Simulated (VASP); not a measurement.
# Si (Fd-3m) in VASP: further runs, part 2 of 3

VASP 6.6.1. The steps go on from the part before.

## Step 3: Density of states, LDA (volume scaled by 0.64)

The input, POSCAR:

```
Si
1.0
    0.0000000000      2.3275483552      2.3275483552
    2.3275483552      0.0000000000      2.3275483552
    2.3275483552      2.3275483552      0.0000000000
Si
2
Direct
   -0.1250000000     -0.1250000000     -0.1250000000
    0.1250000000      0.1250000000      0.1250000000
```

The input, INCAR.step1:

```
SYSTEM = Si
PREC = Accurate
ENCUT = 520
EDIFF = 1E-6
ISMEAR = -1
SIGMA = 0.1
LREAL = .FALSE.
LASPH = .TRUE.
NELM = 100
ALGO = Normal
ISIF = 2
LWAVE = .FALSE.
LCHARG = .TRUE.
GGA = CA
NBANDS = 11
```

The input, KPOINTS.step1:

```
regular mesh
0
G
  13 13 13
  0 0 0
```

The input, INCAR.step2:

```
SYSTEM = Si
PREC = Accurate
ENCUT = 520
EDIFF = 1E-6
ISMEAR = -5
SIGMA = 0.1
LREAL = .FALSE.
LASPH = .TRUE.
NELM = 100
ALGO = Normal
ISIF = 2
LWAVE = .FALSE.
LCHARG = .FALSE.
GGA = CA
LORBIT = 10
NBANDS = 11
NEDOS = 2001
ICHARG = 11
```

The input, KPOINTS.step2:

```
regular mesh
0
G
  20 20 20
  0 0 0
```

Potentials or basis: VASP PAW LDA potentials, release 64 (Si).

Run with:

```bash
$ cat potpaw_LDA.64/Si/POTCAR > POTCAR
$ cp INCAR.step1 INCAR
$ cp KPOINTS.step1 KPOINTS
$ mpirun -np 1 vasp_std > vasp.out
$ cp INCAR.step2 INCAR
$ cp KPOINTS.step2 KPOINTS
$ mpirun -np 1 vasp_std > vasp.out
```

OUTCAR:

```text
SYSTEM = Si
   PREC = Accurate
   ENCUT = 520
   EDIFF = 1E-6
   ISMEAR = -5
   LREAL = .FALSE.
   LASPH = .TRUE.
   NELM = 100
   ISIF = 2
   GGA = CA
   LORBIT = 10
   ICHARG = 11

 ion  position               nearest neighbor table
   1  0.875  0.875  0.875-   2 2.02   2 2.02   2 2.02   2 2.02
   2  0.125  0.125  0.125-   1 2.02   1 2.02   1 2.02   1 2.02

  LATTYP: Found a face centered cubic cell.
 ALAT       =     4.6550967104

  Lattice vectors:

 A1 = (   0.0000000000,   2.3275483552,   2.3275483552)
 A2 = (   2.3275483552,   0.0000000000,   2.3275483552)
 A3 = (   2.3275483552,   2.3275483552,   0.0000000000)

Analysis of symmetry for initial positions (statically):
=====================================================================
 Subroutine PRICEL returns:
 Original cell was already a primitive cell.

 Routine SETGRP: Setting up the symmetry group for a
 face centered cubic supercell.

 Subroutine GETGRP returns: Found 48 space group operations
 (whereof 12 operations were pure point group operations)
 out of a pool of 48 trial point group operations.

The static configuration has the point symmetry D_3d.
 The point group associated with its full space group is O_h .

Analysis of symmetry for dynamics (positions and initial velocities):
=====================================================================
 Subroutine PRICEL returns:
 Original cell was already a primitive cell.

 Routine SETGRP: Setting up the symmetry group for a
 face centered cubic supercell.

 Subroutine GETGRP returns: Found 48 space group operations
 (whereof 12 operations were pure point group operations)
 out of a pool of 48 trial point group operations.

The dynamic configuration has the point symmetry D_3d.
 The point group associated with its full space group is O_h .

 Subroutine INISYM returns: Found 48 space group operations
 (whereof 12 operations are pure point group operations),
 and found     1 'primitive' translations

----------------------------------------------------------------------------------------

                                     Primitive cell

  volume of cell :      25.2189

  direct lattice vectors                    reciprocal lattice vectors
     0.000000000  2.327548355  2.327548355    -0.214818308  0.214818308  0.214818308
     2.327548355  0.000000000  2.327548355     0.214818308 -0.214818308  0.214818308
     2.327548355  2.327548355  0.000000000     0.214818308  0.214818308 -0.214818308

  length of vectors
     3.291650451  3.291650451  3.291650451     0.372076224  0.372076224  0.372076224

  position of ions in fractional coordinates (direct lattice)
     0.875000000  0.875000000  0.875000000
     0.125000000  0.125000000  0.125000000

  ion indices of the primitive-cell ions
   primitive index   ion index
                 1           1
                 2           2

----------------------------------------------------------------------------------------

 KPOINTS: regular mesh

Automatic generation of k-mesh.
 Grid dimensions read from file:
 generate k-points for:   20   20   20

 Generating k-lattice:

  Cartesian coordinates                     Fractional coordinates (reciprocal lattice)
    -0.010740915  0.010740915  0.010740915     0.050000000  0.000000000  0.000000000
     0.010740915 -0.010740915  0.010740915     0.000000000  0.050000000  0.000000000
     0.010740915  0.010740915 -0.010740915     0.000000000  0.000000000  0.050000000
[... 43 lines left out ...]
   total plane-waves  NPLWV =  13824
   dimension x,y,z NGX =    24 NGY =   24 NGZ =   24
   dimension x,y,z NGXF=    48 NGYF=   48 NGZF=   48
   ions per type =               2
   NGX,Y,Z   is equivalent  to a cutoff of  12.12, 12.12, 12.12 a.u.
   NGXF,Y,Z  is equivalent  to a cutoff of  24.24, 24.24, 24.24 a.u.
 SYSTEM =  Si
   PREC   = accura    normal or accurate (medium, high low for compatibility)
   ISTART =      0    job   : 0-new  1-cont  2-samecut
   ICHARG =     11    charge: 1-file 2-atom 10-const
   ISPIN  =      1    spin polarized calculation?
   LNONCOLLINEAR =      F non collinear calculations
   LSORBIT =      F    spin-orbit coupling
   LASPH  =      T    aspherical Exc in radial PAW
   ENCUT  =  520.0 eV  38.22 Ry    6.18 a.u.   6.12  6.12  6.12*2*pi/ulx,y,z
   NELM   =    100;   NELMIN=  2; NELMDL=  0     # of ELM steps
   EDIFF  = 0.1E-05   stopping-criterion for ELM
   LREAL  =      F    real-space projection
   EDIFFG = 0.1E-04   stopping-criterion for IOM
   NSW    =      0    number of steps for IOM
   IBRION =     -1    ionic relax: 0-MD 1-quasi-New 2-CG
   NFREE  =      0    steps in history (QN), initial steepest desc. (CG)
   ISIF   =      2    stress and relaxation
   ISYM   =      2    0-nonsym 1-usesym 2-fastsym
   POTIM  = 0.5000    time-step for ionic-motion
   TEBEG  =    0.0;   TEEND  =   0.0 temperature during run
   PSTRESS=    0.0 pullay stress
   NELECT =       8.0000    total number of electrons
   NUPDOWN=      -1.0000    fix difference up-down
   EMIN   =  10.00;   EMAX   =-10.00  energy-range for DOS
   EFERMI =   0.00;   METHOD = LEGACY
   ISMEAR =    -5;   SIGMA  =   0.10  broadening in eV -4-tet -1-fermi 0-gaus
   EFERMI_NEDOS =   21; number of points for ismear=-14 and -15
   IALGO  =     38    algorithm
   IMIX   =      4    mixing-type and parameters
     AMIX     =   0.40;   BMIX     =  1.00
     AMIX_MAG =   1.60;   BMIX_MAG =  1.00
  volume/ion in A,a.u.               =      12.61        85.09
  Fermi-wavevector in a.u.,A,eV,Ry     =   1.116510  2.109899 16.960962  1.246596
  Thomas-Fermi vector in A             =   2.253125
   LORBIT       =     10    0 simple, 1 ext, 2 COOP (PROOUT), +10 PAW based schemes
   GGA     = CA    functional components
   LHFCALC =     F    Hartree Fock is set to
   AEXX    =    0.0000 exact exchange contribution
   IVDW    =     0    specifies the selected vdW correction
   LEPSILON=     F    determine dielectric tensor
   LRPA    =     F    only Hartree local field effects (RPA)
 non-spin polarized calculation
 Fermi weights with tetrahedron method with Bloechl corrections
  energy-cutoff  :      520.00
  volume of cell :       25.22
 maximum number of plane-waves:       700

 number of electron       8.0000001 magnetization

 Free energy of the ion-electron system (eV)
  ---------------------------------------------------
  ext. energy  EPLUGINS =         0.00000000
  ---------------------------------------------------
  free energy    TOTEN  =        -8.69204515 eV

  energy without entropy =       -8.69204515  energy(sigma->0) =       -8.69204515

 E-fermi :  11.2522     XC(G=0): -11.4663

 val. band max:       11.2673542843   @ k =   0.1000   0.0000   0.0000
 cond. band min:      11.1130633127   @ k =   0.4500   0.4500   0.0000
 fundamental gap:     -0.1542909716
 Fermi energy:        11.2521806908

 k-point     1 :       0.0000    0.0000    0.0000
  band No.  band energies     occupation
      1      -4.1969      2.00000
      2      11.5803     -0.84099
      3      11.5803      0.00000
      4      11.5803      0.00000
      5      14.1701      0.00000
      6      14.1701      0.00000
      7      14.1701      0.00000
      8      19.3398      0.00000
      9      19.3398      0.00000
     10      20.6316      0.00000
     11      21.6693      0.00000
[... 309 lines left out ...]
 k-point    24 :      -0.3500    0.0500    0.0000
  band No.  band energies     occupation
      1      -1.6926      2.00000
      2       3.7082      2.00000
      3       9.6128      2.00000
      4      10.2873      2.00000
      5      14.5799      0.00000
      6      14.7245      0.00000
      7      15.0065      0.00000
      8      20.1623      0.00000
      9      20.2186      0.00000
     10      21.5325      0.00000
     11      26.4310      0.00000

 [... further k-points ...]
[... 5 lines left out ...]
  --------------------------------------------------------------------------------------
  -------------------------------------------------------------------------------------
  Total       16.4996978     16.4996978     16.4996978      0.0000000      0.0000000     -0.0000000
  in kB     1048.2393033   1048.2393033   1048.2393033      0.0000000      0.0000000     -0.0000000
  external PRESSURE =    1048.2393033 kB  Pullay stress =       0.0000000 kB

 VOLUME and BASIS-vectors are now :
 -----------------------------------------------------------------------------
  energy-cutoff  :      520.00
  volume of cell :       25.22
      direct lattice vectors                 reciprocal lattice vectors
     0.000000000  2.327548355  2.327548355    -0.214818308  0.214818308  0.214818308
     2.327548355  0.000000000  2.327548355     0.214818308 -0.214818308  0.214818308
     2.327548355  2.327548355  0.000000000     0.214818308  0.214818308 -0.214818308

 POSITION                                       TOTAL-FORCE (eV/Angst)
 -----------------------------------------------------------------------------------
      4.07321      4.07321      4.07321        -0.000000     -0.000000     -0.000000
      0.58189      0.58189      0.58189         0.000000      0.000000      0.000000
 -----------------------------------------------------------------------------------
    total drift:                                0.000000      0.000000     -0.000000

  FREE ENERGIE OF THE ION-ELECTRON SYSTEM (eV)
  ---------------------------------------------------
  free  energy   TOTEN  =        -8.6920451517 eV

  energy  without entropy=       -8.6920451517  energy(sigma->0) =       -8.69204515

 total charge

# of ion       s       p       d       tot
------------------------------------------
    1        0.822   1.337   0.000   2.159
    2        0.822   1.337   0.000   2.159
--------------------------------------------------
tot          1.645   2.673   0.000   4.318
```

It took 63 s on 1 thread of Intel Xeon 8259CL, shared host; peak memory 0.16 GiB.

What came out:

- Valence electrons inside the program's atomic spheres: Si 2.16

Levels at points of the mesh, in eV from the Fermi level:
| k point | band 1 | band 2 | band 3 | band 4 | band 5 | band 6 | band 7 | band 8 |
| --- | --- | --- | --- | --- | --- | --- | --- | --- |
| (0.00, 0.00, 0.00) | -15.45 | 0.33 | 0.33 | 0.33 | 2.92 | 2.92 | 2.92 | 8.09 |
| (0.50, 0.00, 0.00) | -11.65 | -9.50 | -1.24 | -1.24 | 3.04 | 3.04 | 3.42 | 8.35 |
| (0.50, 0.50, 0.00) | -9.38 | -9.38 | -3.90 | -3.90 | -0.32 | -0.32 | 12.76 | 12.76 |

Caveat: tetrahedron occupations give inexact forces and stress in metals.

(Continued in part 3 of 3.)
